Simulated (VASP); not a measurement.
All values below come from PBE GGA, VASP's PBE PAW potentials (set 64) (plane waves; VASP).

VASP ran on this input.

### KPOINTS
```
Automatic mesh
0
Gamma
8 8 5
0 0 0
```

### POSCAR
```
MnSb
1
    2.0650000000    -3.5766850000     0.0000000000
    2.0650000000     3.5766850000     0.0000000000
    0.0000000000     0.0000000000     5.7900000000
Mn Sb
2 2
Direct
  0.0000000000   0.0000000000   0.5000000000
  0.0000000000   0.0000000000   0.0000000000
  0.3333330000   0.6666670000   0.2500000000
  0.6666670000   0.3333330000   0.7500000000
```

### INCAR
```
# general
SYSTEM   =  MnSb
PREC     =  Accurate
ENCUT    =  400
LREAL    =  .False.
LASPH    =  .True.

# electronic loop
EDIFF    =  1E-6
NELM     =  100
ALGO     =  Normal
LMAXMIX  =  4

# smearing
ISMEAR   =  1
SIGMA    =  0.1

# functional
GGA      =  PE

# spin
ISPIN    =  2
MAGMOM   =  2*3.6 2*0.0
NUPDOWN  =  2

# ions
ISIF     =  2

# output
LWAVE    =  .False.
LCHARG   =  .False.
LORBIT   =  10
```

POTCAR, in this order: Mn_pv Sb (PBE.64 set). Program: vasp_std.

Output of the run:

File OSZICAR:
```
       N       E                     dE             d eps       ncg     rms          rms(c)
DAV:   1     0.265085603717E+03    0.26509E+03   -0.16816E+04  3640   0.113E+03
DAV:   2    -0.103214988901E+02   -0.27541E+03   -0.26617E+03  3244   0.336E+02
DAV:   3    -0.248791848356E+02   -0.14558E+02   -0.14076E+02  3686   0.838E+01
DAV:   4    -0.252014957160E+02   -0.32231E+00   -0.32076E+00  3446   0.122E+01
DAV:   5    -0.252078854643E+02   -0.63897E-02   -0.63874E-02  3570   0.205E+00    0.245E+01
DAV:   6    -0.323540458911E+02   -0.71462E+01   -0.49136E+01  3320   0.640E+01    0.304E+01
DAV:   7    -0.248579400042E+02    0.74961E+01   -0.47291E+01  3224   0.552E+01    0.806E+00
DAV:   8    -0.247694471006E+02    0.88493E-01   -0.18387E+00  3238   0.850E+00    0.246E+00
DAV:   9    -0.247645871195E+02    0.48600E-02   -0.16312E-01  3388   0.258E+00    0.114E+00
DAV:  10    -0.247710818630E+02   -0.64947E-02   -0.33959E-02  3462   0.106E+00    0.569E-01
DAV:  11    -0.247724335390E+02   -0.13517E-02   -0.26459E-02  3326   0.819E-01    0.311E-01
DAV:  12    -0.247757787748E+02   -0.33452E-02   -0.32836E-03  3212   0.557E-01    0.138E-01
DAV:  13    -0.247760645299E+02   -0.28576E-03   -0.52384E-04  3458   0.151E-01    0.647E-02
DAV:  14    -0.247761324017E+02   -0.67872E-04   -0.27428E-04  3366   0.104E-01    0.306E-02
DAV:  15    -0.247761631807E+02   -0.30779E-04   -0.32290E-05  3190   0.424E-02    0.120E-02
DAV:  16    -0.247761663985E+02   -0.32178E-05   -0.69624E-06  2544   0.167E-02    0.423E-03
DAV:  17    -0.247761667448E+02   -0.34629E-06   -0.25168E-06  1654   0.994E-03
   1 F= -.24776167E+02 E0= -.24774995E+02  d E =-.351376E-02  mag=     1.9999
```

**OUTCAR**
```
------------------------ aborting loop because EDIFF is reached ----------------------------------------
  FORCE on cell =-STRESS in cart. coord.  units (eV):
  Direction    XX          YY          ZZ          XY          YZ          ZX
  --------------------------------------------------------------------------------------
  Total       -6.8490680     -6.8490683     -9.2256424      0.0000000     -0.0000000      0.0000000
  in kB     -128.3018007   -128.3018066   -172.8215483      0.0000000     -0.0000000      0.0000000
  external PRESSURE =    -143.1417185 kB  Pullay stress =       0.0000000 kB
  volume of cell :       85.53
      direct lattice vectors                 reciprocal lattice vectors
     2.065000000 -3.576685000  0.000000000     0.242130751 -0.139794251  0.000000000
     2.065000000  3.576685000  0.000000000     0.242130751  0.139794251  0.000000000
     0.000000000  0.000000000  5.790000000     0.000000000  0.000000000  0.172711572
 POSITION                                       TOTAL-FORCE (eV/Angst)
 -----------------------------------------------------------------------------------
      0.00000      0.00000      2.89500        -0.000000      0.000000      0.000000
      0.00000      0.00000      0.00000        -0.000000      0.000000      0.000000
      2.06500      1.19223      1.44750         0.000000     -0.000000     -0.000000
      2.06500     -1.19223      4.34250        -0.000000      0.000000      0.000000
 -----------------------------------------------------------------------------------
    total drift:                                0.000000      0.000000      0.000000
  FREE ENERGIE OF THE ION-ELECTRON SYSTEM (eV)
  ---------------------------------------------------
  free  energy   TOTEN  =       -24.7761667448 eV

  energy  without entropy=      -24.7726529820  energy(sigma->0) =      -24.77499549

 total charge

# of ion       s       p       d       tot
------------------------------------------
    1        0.262   6.183   5.134  11.580
    2        0.262   6.183   5.134  11.580
    3        1.120   1.218   0.050   2.389
    4        1.120   1.218   0.050   2.389
--------------------------------------------------
tot          2.765  14.803  10.369  27.936

 magnetization (x)

# of ion       s       p       d       tot
------------------------------------------
    1        0.004  -0.002   1.148   1.150
    2        0.004  -0.002   1.148   1.150
    3       -0.007  -0.079  -0.005  -0.092
    4       -0.007  -0.079  -0.005  -0.092
--------------------------------------------------
tot         -0.008  -0.161   2.286   2.117
```
(Selected blocks of OUTCAR.)

The moments were started parallel, and other spin orders were not tried in this run.

The compound is MnSb in the NiAs type structure. The cell was not relaxed at this level. The run is one of a series of settings (NUPDOWN = 2 against the base run), some of them coarse on purpose.
